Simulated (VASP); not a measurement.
# Cu4SeS with PBE + D4: from relaxation to properties

Aim: relax Cu4SeS, then compute properties on the relaxed cell. The steps: rough relaxation of the start cell, relaxing cell and atoms (PBE + D4), density, ELF and potential (PBE + D4), band structure (PBE + D4), total and projected DOS (PBE + D4), band structure (PBE + D4 + SOC) and elastic tensor by finite strains (PBE + D4). The cell is invented: it takes the structure of a Materials Project entry for Cu2Se (space group 44 there), with some of its atoms replaced by other elements, volume scaled by an estimate. It may not be a known or stable phase. The atoms of the start are displaced at random from the sites of a C2 cell.

Method: PBE with D4; plane waves and PAW (Se, Cu, S), in the first sound run; inputs show where later runs differ, in VASP 6.6.1.

Most raw output is cut from this account.

**1. Set-up**

Before any relaxation, the start is as follows. The structure is triclinic, space group P1 (No. 1). Conventional cell: a = 4.014 Å, b = 4.251 Å, c = 7.030 Å, α = 79.07°, β = 73.41°, γ = 61.82°. Nearest to Se lie 6 Cu at 2.37 to 2.45 Å. Cu has 2 Se at 2.38 to 2.42 Å and 1 S at 2.44 Å and 1 Cu at 2.61 Å nearest. Cu has 2 S at 2.35 to 2.46 Å and 1 Se at 2.44 Å nearest. Cu has 2 Se at 2.37 to 2.45 Å and 1 S at 2.44 Å nearest. Nearest to Cu lie 2 S at 2.38 to 2.42 Å and 1 Se at 2.43 Å and 1 Cu at 2.61 Å. S has 6 Cu at 2.35 to 2.46 Å nearest. It derives from Cu2Se. it takes the structure of a Materials Project entry for Cu2Se (space group 44 there), with some of its atoms replaced by other elements, volume scaled by an estimate. Farther neighbours and most contacts between anions are not listed.

Coordinates:

```cif
data_structure
_symmetry_space_group_name_H-M 'P 1'
_symmetry_Int_Tables_number 1
_cell_length_a 4.2508
_cell_length_b 4.2508
_cell_length_c 7.4940
_cell_angle_alpha 112.919
_cell_angle_beta 112.919
_cell_angle_gamma 56.355
_cell_volume 101.13
loop_
_atom_site_label
_atom_site_type_symbol
_atom_site_fract_x
_atom_site_fract_y
_atom_site_fract_z
_atom_site_occupancy
Se1 Se 0.47623 0.52325 0.50027 1
Cu2 Cu 0.96402 0.73614 0.64598 1
Cu3 Cu 0.47000 0.23816 0.14660 1
Cu4 Cu 0.25716 0.03317 0.35175 1
Cu5 Cu 0.75434 0.53988 0.85328 1
S6 S 0.97239 0.02380 0.99844 1
```

**2. Rough relaxation of the start cell**

The start is only an estimate, so a cheap relaxation brings it near a minimum before any careful run. PBE, the usual starting point, adds the gradient of the density. A dispersion term adds the long-range attraction that semilocal functionals lack. D4 lets the coefficients depend on atomic charges too.

Input file INCAR:

```
SYSTEM = Cu4SeS
PREC = Normal
ENCUT = 400
EDIFF = 1E-05
NELM = 60
ISMEAR = 0
SIGMA = 0.05
LREAL = .FALSE.
ALGO = Fast
GGA = PE
IVDW = 13
NBANDS = 34
LASPH = .TRUE.
LORBIT = 11
LWAVE = .FALSE.
LCHARG = .FALSE.
KPAR = 2
IBRION = 2
NSW = 40
ISIF = 3
EDIFFG = -0.04
```

Input file POSCAR:

```
Cu4SeS
1.0
    3.7470090000     -2.0072400000      0.0000000000
    3.7470090000      2.0072400000      0.0000000000
   -3.3107410000      0.0000000000      6.7230420000
Se Cu S
1 4 1
Direct
    0.4762290000      0.5232470000      0.5002690000
    0.9640160000      0.7361420000      0.6459760000
    0.4700010000      0.2381640000      0.1465970000
    0.2571650000      0.0331650000      0.3517540000
    0.7543410000      0.5398830000      0.8532850000
    0.9723940000      0.0238000000     -0.0015600000
```

Input file KPOINTS:

```
Automatic mesh
0
Gamma
5 5 3
0 0 0
```

Potentials, in the order of the species: Se, Cu and S (PBE family, release 64).

Launch:

```sh
> mpirun -np 2 vasp_std
```

Run time: 7.9 min. Hardware: 2 MPI ranks of Intel Xeon Platinum 8488C (Sapphire Rapids), shared host; peak memory 0.42 GiB.

The gap is read on the k-mesh alone, so it is an upper bound where the band edges lie off the mesh. This relaxation is a rough one on cheap settings, only to bring the start near its minimum. After so large a change of volume the plane waves of the start cell no longer fit, so the final stress carries a basis-set error.

The steps of the relaxation (22 of 23):

| step | energy less that of the first step (eV) | largest force (eV/Å) | pressure (GPa) | volume (Å³) |
| --- | --- | --- | --- | --- |
| 1 | 0.0000 | 0.5960 | -6.80 | 101.13 |
| 2 | -0.1961 | 0.5713 | 2.57 | 91.01 |
| 3 | -0.2089 | 0.5876 | 0.76 | 92.82 |
| 4 | -0.2571 | 0.3315 | 0.85 | 92.57 |
| 5 | -0.2822 | 0.2713 | 1.03 | 92.26 |
| 6 | -0.2915 | 0.1320 | -1.03 | 93.81 |
| 7 | -0.2922 | 0.1359 | -0.75 | 93.44 |
| 8 | -0.2986 | 0.1189 | -0.17 | 92.89 |
| 9 | -0.2992 | 0.1690 | 0.07 | 92.62 |
| 10 | -0.3041 | 0.1351 | 0.42 | 92.38 |
| 11 | -0.3055 | 0.1216 | 0.45 | 92.21 |
| 13 | -0.3092 | 0.0963 | -0.46 | 93.28 |
| 14 | -0.3117 | 0.0863 | -0.56 | 93.29 |
| 15 | -0.3144 | 0.0702 | -0.51 | 93.30 |
| 16 | -0.3160 | 0.1151 | -0.52 | 93.34 |
| 17 | -0.3176 | 0.0729 | 0.43 | 92.41 |
| 18 | -0.3181 | 0.0693 | 0.31 | 92.68 |
| 19 | -0.3180 | 0.0697 | -0.02 | 92.78 |
| 20 | -0.3181 | 0.0688 | 0.25 | 92.72 |
| 21 | -0.3180 | 0.0690 | -0.09 | 92.75 |
| 22 | -0.3181 | 0.0685 | -0.02 | 92.74 |
| 23 | -0.3189 | 0.0359 | 0.26 | 92.76 |

| cell as run | before | after | change |
| --- | --- | --- | --- |
| a (Å) | 4.251 | 4.132 | -2.8 % |
| b (Å) | 4.251 | 4.134 | -2.7 % |
| c (Å) | 7.494 | 7.431 | -0.8 % |
| α (°) | 112.92 | 114.27 | +1.2 % |
| β (°) | 112.92 | 114.28 | +1.2 % |
| γ (°) | 56.36 | 55.61 | -1.3 % |
| volume (Å³/atom) | 16.85 | 15.46 | -8.3 % |

The atoms that moved most (Å, as changes of fractional coordinates times the final cell):

| atom | dx | dy | dz | length |
| --- | --- | --- | --- | --- |
| Cu2 | 0.073 | -0.023 | 0.146 | 0.165 |
| Cu4 | -0.055 | -0.036 | -0.138 | 0.153 |
| S6 | 0.004 | 0.152 | 0.006 | 0.152 |
| Cu3 | -0.069 | -0.009 | -0.069 | 0.098 |
| Cu5 | 0.052 | -0.048 | 0.061 | 0.094 |
| Se1 | -0.005 | -0.036 | -0.007 | 0.037 |

The relaxed structure:

```cif
data_structure
_symmetry_space_group_name_H-M 'P 1'
_symmetry_Int_Tables_number 1
_cell_length_a 4.1319
_cell_length_b 4.1344
_cell_length_c 7.4312
_cell_angle_alpha 114.268
_cell_angle_beta 114.280
_cell_angle_gamma 55.612
_cell_volume 92.76
loop_
_atom_site_label
_atom_site_type_symbol
_atom_site_fract_x
_atom_site_fract_y
_atom_site_fract_z
_atom_site_occupancy
Se1 Se 0.48445 0.51287 0.49925 1
Cu2 Cu 0.99024 0.75031 0.66840 1
Cu3 Cu 0.45806 0.22144 0.13587 1
Cu4 Cu 0.24922 0.00678 0.33062 1
Cu5 Cu 0.77819 0.53894 0.86276 1
S6 S 0.93398 0.06406 0.99942 1
```

A gap read on the k-mesh alone can miss the band edges.

This step gave:

```
electrons                       : 56
bands                           : 34
irreducible k-points            : 38
symmetry operations             : 1
free energy (TOTEN)             : -25.51 eV
Fermi energy                    : 6.529 eV
pressure                        : 0.2631 GPa
metallic                        : no
valence top at k                : -0.2, 0.2, 0
conduction bottom at k          : 0, 0, 0
least direct gap at k           : 0, 0, 0
SCF cycles over all ionic steps : 193
gap on the k-mesh               : 0.6068 eV
least direct gap on the k-mesh  : 0.7051 eV
```

It ends with a largest force of 0.036 eV/Å and a pressure of 0.26 GPa.

**3. Relaxing cell and atoms (PBE + D4)**

Properties are meant for the cell that this level of theory prefers, so cell and atoms are relaxed first (ISIF = 3) until forces and stress are small; EDIFFG sets the threshold.

Input file INCAR:

```
SYSTEM = Cu4SeS
PREC = Accurate
ENCUT = 400
EDIFF = 1E-06
NELM = 100
ISMEAR = 0
SIGMA = 0.05
LREAL = .FALSE.
ALGO = Normal
GGA = PE
IVDW = 13
NBANDS = 34
LASPH = .TRUE.
LORBIT = 11
LWAVE = .FALSE.
LCHARG = .FALSE.
KPAR = 2
IBRION = 2
NSW = 60
ISIF = 3
EDIFFG = -0.01
```

Input file POSCAR:

```
Cu4SeS
1.0
    3.6558994800     -1.9280378700      0.0000000000
    3.6558994800      1.9280378700      0.0000000000
   -3.4538028000      0.0000000000      6.5798478300
Se Cu S
1 4 1
Direct
    0.4844462240      0.5155537760      0.5000000000
    0.9902439260      0.7529940510      0.6691531290
    0.4580624410      0.2241264360      0.1366140640
    0.2470059490      0.0097560750      0.3308468710
    0.7758735640      0.5419375590      0.8633859360
    0.9336199910      0.0663800090      0.0000000000
```

Input file KPOINTS:

```
Automatic mesh
0
Gamma
7 7 4
0 0 0
```

The cell reached was symmetrised within 0.01 Å before this step, which raises the operations from 1 to 2, which the run then keeps.

Launch:

```sh
> mpirun -np 2 vasp_std
```

Elapsed: 17 min, on 2 MPI ranks; peak memory 0.52 GiB; 31 min of CPU time.

This mesh shows a gap, but another run on the same cell finds none, so it misses the points where the bands meet. The run keeps the 2 symmetry operations of its start, so it cannot find a distortion of lower symmetry.

Step by step (22 of 30):

| step | energy less that of the first step (eV) | largest force (eV/Å) | pressure (GPa) | volume (Å³) |
| --- | --- | --- | --- | --- |
| 1 | 0.0000 | 0.0556 | 0.11 | 92.76 |
| 2 | -0.0003 | 0.0423 | -0.21 | 92.90 |
| 4 | -0.0005 | 0.0323 | -0.12 | 92.91 |
| 5 | -0.0009 | 0.0338 | -0.03 | 92.83 |
| 7 | -0.0010 | 0.0419 | -0.03 | 92.76 |
| 8 | -0.0011 | 0.0417 | 0.16 | 92.73 |
| 9 | -0.0012 | 0.0413 | 0.04 | 92.71 |
| 11 | -0.0015 | 0.0398 | 0.28 | 92.56 |
| 12 | -0.0016 | 0.0379 | 0.15 | 92.59 |
| 13 | -0.0018 | 0.0313 | 0.09 | 92.66 |
| 15 | -0.0020 | 0.0230 | -0.08 | 92.82 |
| 16 | -0.0023 | 0.0183 | -0.01 | 92.84 |
| 18 | -0.0023 | 0.0349 | -0.27 | 92.98 |
| 19 | -0.0026 | 0.0201 | -0.16 | 92.91 |
| 20 | -0.0028 | 0.0163 | 0.07 | 92.69 |
| 22 | -0.0028 | 0.0172 | -0.04 | 92.77 |
| 23 | -0.0028 | 0.0168 | -0.05 | 92.74 |
| 24 | -0.0028 | 0.0163 | -0.04 | 92.72 |
| 26 | -0.0028 | 0.0163 | 0.05 | 92.71 |
| 27 | -0.0029 | 0.0122 | -0.02 | 92.72 |
| 29 | -0.0029 | 0.0092 | -0.07 | 92.75 |
| 30 | -0.0029 | 0.0070 | -0.03 | 92.76 |

| cell as run | before | after | change |
| --- | --- | --- | --- |
| a (Å) | 4.133 | 4.130 | -0.1 % |
| b (Å) | 4.133 | 4.130 | -0.1 % |
| c (Å) | 7.431 | 7.393 | -0.5 % |
| α (°) | 114.27 | 113.91 | -0.3 % |
| β (°) | 114.27 | 113.91 | -0.3 % |
| γ (°) | 55.61 | 55.86 | +0.5 % |
| volume (Å³/atom) | 15.46 | 15.46 | -0.0 % |

The atoms that moved most (Å, as changes of fractional coordinates times the final cell):

| atom | dx | dy | dz | length |
| --- | --- | --- | --- | --- |
| Se1 | 0.000 | -0.052 | 0.000 | 0.052 |
| Cu5 | 0.010 | 0.029 | 0.019 | 0.036 |
| Cu3 | -0.010 | 0.029 | -0.019 | 0.036 |
| Cu4 | -0.023 | -0.010 | 0.000 | 0.025 |
| Cu2 | 0.023 | -0.010 | 0.000 | 0.025 |
| S6 | 0.000 | 0.015 | 0.000 | 0.015 |

Final coordinates:

```xyz
6
Lattice="3.6491 -1.9347 0.0154 3.6491 1.9347 0.0154 -3.4198 0.0000 6.5548" Properties=species:S:1:pos:R:3 pbc="T T T"
Se    1.9393    0.0081    3.2928
Cu    4.0964   -0.4689    4.4130
Cu    2.0124   -0.4240    0.8865
Cu   -0.2179   -0.4689    2.1725
Cu    1.8661   -0.4240    5.6990
S     3.6491   -1.6631    0.0154
```

Numbers from this step:

```
irreducible k-points            : 60
symmetry operations             : 2
free energy (TOTEN)             : -25.50 eV
Fermi energy                    : 6.752 eV
pressure                        : -0.02767 GPa
SCF cycles over all ionic steps : 196
```

It ends with a largest force of 0.007 eV/Å and a pressure of -0.03 GPa.

**4. Density, ELF and potential (PBE + D4)**

The relaxed cell gets a fresh self-consistent run, on a basis set for its own volume, to fix the density and to check the remaining stress.

INCAR: that of step 3 with these lines changed.

```diff
@@ -15,7 +15,5 @@
 LWAVE = .FALSE.
-LCHARG = .FALSE.
-KPAR = 2
-IBRION = 2
-NSW = 60
-ISIF = 3
-EDIFFG = -0.01
+LCHARG = .TRUE.
+ISIF = 2
+LELF = .TRUE.
+LVHAR = .TRUE.
```

Input file POSCAR:

```
Cu4SeS
1.0
    3.6491357707     -1.9347036426      0.0153901992
    3.6491357707      1.9347036426      0.0153901992
   -3.4197505146      0.0000000000      6.5547616365
Se Cu S
1 4 1
Direct
    0.4979007059      0.5020992941      0.5000000000
    0.9960156288      0.7536296853      0.6691419502
    0.4479453781      0.2287934131      0.1336572850
    0.2463703147      0.0039843722      0.3308580498
    0.7712065869      0.5520546219      0.8663427150
    0.9298134806      0.0701865194      0.0000000000
```

KPOINTS is that of step 3.

Launch:

```sh
> mpirun -np 2 vasp_std
```

The job ended after 1.9 min (2 MPI ranks; peak memory 0.4 GiB).

This step gave:

- SCF cycles: 17
- Fermi energy: 6.751 eV
- pressure: 0.08512 GPa

Valence electrons inside each PAW sphere by angular momentum. Sphere charges, by row:

| atom | s (e) | p (e) | d (e) | tot (e) |
| --- | --- | --- | --- | --- |
| Se1 | 1.437 | 2.375 | 0.085 | 3.897 |
| Cu2 | 0.377 | 0.319 | 9.273 | 9.969 |
| Cu3 | 0.389 | 0.358 | 9.264 | 10.01 |
| Cu4 | 0.377 | 0.319 | 9.273 | 9.969 |
| Cu5 | 0.389 | 0.358 | 9.264 | 10.01 |
| S6 | 1.307 | 2.385 | 0 | 3.692 |

Electrostatic potential energy in the ac plane at fractional y = 0.502, with atoms of Se and Cu within 0.2 Å of it. With pseudopotentials it is smooth inside the atoms' cores, unlike the true potential.

Values in eV, 24 rows by 14 columns, each cell a mean:
```
 -9  -1   1   2   3   3   3   3   1  -2 -11 -20 -25 -21
-14  -2   1   2   3   3   3   2  -1 -11 -29 -38 -39 -32
-13  -1   2   3   3   3   2   1  -9 -27 -43 -48 -46 -34
 -7   0   2   2   2   2   1  -1 -17 -34 -46 -48 -41 -27
 -1   1   1   1   1   2   1  -2 -18 -32 -41 -39 -27 -13
  0   0  -1   0   0   1   0  -1 -11 -21 -25 -21  -9  -2
 -1  -4  -6  -4  -1   0   0  -1  -3  -7  -7  -4  -1   0
 -6 -11 -13  -8  -2  -1  -1  -3  -5  -5  -3  -1   0  -1
-10 -15 -14  -7  -2  -2  -6 -13 -18 -14  -6  -2  -1  -2
 -9 -11  -7  -3  -4 -10 -31 -42 -45 -39 -15  -4  -1  -3
 -3  -3  -2  -2 -10 -31 -46 -41 -45 -47 -20  -5  -1  -1
  0   0  -1  -4 -25 -46 -33 -21 -41 -44 -14  -3   0   0
  1   1  -1  -6 -34 -48 -35 -34 -46 -32  -6  -1   1   1
  2   2  -1  -6 -31 -45 -48 -45 -29 -10  -1   1   2   2
  2   2   0  -4 -15 -27 -29 -21  -7  -2   1   2   3   2
  3   2   1  -1  -4  -5  -5  -3  -1   1   2   3   3   3
  3   2   1   0  -1  -2  -2  -1   1   2   3   3   3   3
  3   2   1   0  -1  -2  -2  -1   1   2   3   3   3   3
  3   2   0  -1  -6  -7  -4  -1   1   2   3   3   3   3
  2   1  -1  -5 -10 -10  -4  -1   1   2   3   3   3   3
  2   0  -2  -6  -9  -7  -2   1   2   3   3   2   2   2
  1   0  -1  -3  -4  -2   1   2   2   2   2   2   2   2
  0   0   0   0   0   1   2   3   3   2   1   1   0   0
 -1  -1   0   1   2   2   3   3   2   1   0  -2  -5  -4
```
Columns run along a (4.1 Å; values clipped at the 3rd and 97th percentile), rows up along c (7.4 Å). Atoms in or near the plane, at fractional coordinates: Se at (0.50, 0.50), Cu at (0.77, 0.87).

Valence density in the ac plane at fractional y = 0.502, with atoms of Se and Cu within 0.2 Å of it. It is the smooth field of the valence electrons, not physical close to the nuclei.

Values in e/Å³, 24 rows by 14 columns, each cell a mean:
```
 0  0  0  0  0  0  0  0  0  0  1  1  1  1
 1  0  0  0  0  0  0  0  0  1  3  5  5  3
 1  0  0  0  0  0  0  0  0  2  8 13  9  4
 0  0  0  0  0  0  0  0  1  4 10 13  7  2
 0  0  0  0  0  0  0  0  1  3  6  6  2  1
 0  0  0  0  0  0  0  0  0  1  2  1  0  0
 0  0  0  0  0  0  0  0  0  0  0  0  0  0
 0  0  1  0  0  0  0  0  0  0  0  0  0  0
 0  1  1  0  0  0  0  1  1  1  1  0  0  0
 0  0  0  0  0  1  1  1  1  1  1  0  0  0
 0  0  0  0  1  1  1  0  1  1  1  0  0  0
 0  0  0  0  1  1  0  0  0  1  1  0  0  0
 0  0  0  0  1  1  0  0  1  1  0  0  0  0
 0  0  0  0  1  1  1  1  1  0  0  0  0  0
 0  0  0  0  1  1  1  1  0  0  0  0  0  0
 0  0  0  0  0  0  0  0  0  0  0  0  0  0
 0  0  0  0  0  0  0  0  0  0  0  0  0  0
 0  0  0  0  0  0  0  0  0  0  0  0  0  0
 0  0  0  0  0  0  0  0  0  0  0  0  0  0
 0  0  0  0  0  0  0  0  0  0  0  0  0  0
 0  0  0  0  0  0  0  0  0  0  0  0  0  0
 0  0  0  0  0  0  0  0  0  0  0  0  0  0
 0  0  0  0  0  0  0  0  0  0  0  0  0  0
 0  0  0  0  0  0  0  0  0  0  0  0  0  0
```
Columns run along a (4.1 Å), rows up along c (7.4 Å). Atoms in or near the plane, at fractional coordinates: Se at (0.50, 0.50), Cu at (0.77, 0.87).

ELF in the ac plane at fractional y = 0.502, with atoms of Se and Cu within 0.2 Å of it. It is the smooth field of the valence electrons, not physical close to the nuclei.

Values, 24 rows by 14 columns, each cell a mean:
```
0.21 0.18 0.16 0.12 0.07 0.06 0.08 0.14 0.21 0.20 0.18 0.16 0.15 0.18
0.20 0.17 0.15 0.11 0.06 0.05 0.08 0.14 0.17 0.17 0.11 0.05 0.05 0.11
0.19 0.16 0.14 0.10 0.07 0.07 0.11 0.15 0.17 0.12 0.02 0.00 0.01 0.08
0.19 0.17 0.15 0.12 0.09 0.10 0.14 0.17 0.18 0.08 0.01 0.00 0.03 0.13
0.18 0.19 0.16 0.15 0.14 0.15 0.16 0.17 0.18 0.10 0.03 0.04 0.13 0.19
0.20 0.19 0.18 0.18 0.17 0.17 0.19 0.17 0.18 0.16 0.14 0.15 0.18 0.19
0.19 0.19 0.20 0.20 0.17 0.19 0.23 0.23 0.21 0.21 0.20 0.20 0.21 0.21
0.18 0.19 0.20 0.19 0.18 0.25 0.41 0.48 0.52 0.51 0.47 0.41 0.28 0.19
0.18 0.18 0.19 0.18 0.24 0.45 0.66 0.74 0.78 0.79 0.74 0.60 0.31 0.18
0.18 0.19 0.18 0.22 0.50 0.72 0.79 0.78 0.80 0.84 0.82 0.68 0.31 0.18
0.17 0.18 0.22 0.42 0.74 0.81 0.73 0.64 0.71 0.82 0.83 0.68 0.31 0.18
0.18 0.21 0.41 0.67 0.82 0.78 0.55 0.46 0.67 0.81 0.79 0.60 0.28 0.18
0.18 0.27 0.52 0.73 0.81 0.74 0.57 0.57 0.74 0.80 0.70 0.45 0.21 0.16
0.16 0.28 0.54 0.72 0.79 0.78 0.75 0.77 0.78 0.71 0.48 0.25 0.12 0.11
0.14 0.24 0.48 0.66 0.76 0.79 0.79 0.77 0.67 0.51 0.26 0.13 0.08 0.09
0.11 0.18 0.36 0.51 0.63 0.66 0.64 0.56 0.40 0.25 0.13 0.08 0.06 0.07
0.08 0.13 0.23 0.32 0.38 0.37 0.34 0.29 0.22 0.16 0.09 0.06 0.05 0.05
0.06 0.10 0.16 0.19 0.18 0.18 0.18 0.18 0.17 0.13 0.08 0.06 0.05 0.05
0.08 0.11 0.15 0.16 0.17 0.17 0.17 0.17 0.16 0.12 0.08 0.07 0.06 0.06
0.11 0.13 0.15 0.17 0.18 0.18 0.18 0.17 0.15 0.13 0.11 0.11 0.11 0.10
0.15 0.14 0.16 0.17 0.18 0.17 0.16 0.15 0.15 0.16 0.20 0.21 0.19 0.16
0.18 0.16 0.15 0.16 0.16 0.14 0.13 0.13 0.18 0.24 0.30 0.29 0.25 0.21
0.20 0.18 0.16 0.14 0.12 0.11 0.11 0.13 0.23 0.31 0.34 0.30 0.24 0.21
0.19 0.19 0.17 0.14 0.10 0.08 0.09 0.14 0.25 0.30 0.26 0.22 0.20 0.19
```
Columns run along a (4.1 Å), rows up along c (7.4 Å). Atoms in or near the plane, at fractional coordinates: Se at (0.50, 0.50), Cu at (0.77, 0.87).

In this run the pressure is 0.09 GPa, small enough to go on.

(Continued in part 2 of 2.)

[Lines on the potential files, build, host, timing and source positions are cut from VASP's logs without a mark.]

[Logs are printed without paths, hosts, clocks, repeated set-up lines and the standing remarks that a program may print on its own settings, such as how far it seeks lower states.]

[Hosts, paths, dates, database ids (printed as entryN), source tags and the programs' standing remarks are cut or masked in the printed files.]

[A measured line is paired with the nearest computed mode of its activity, which favours agreement.]

[In band tables of VASP the shares of atoms and orbitals are scaled to a sum of 1 inside the atoms' spheres.]
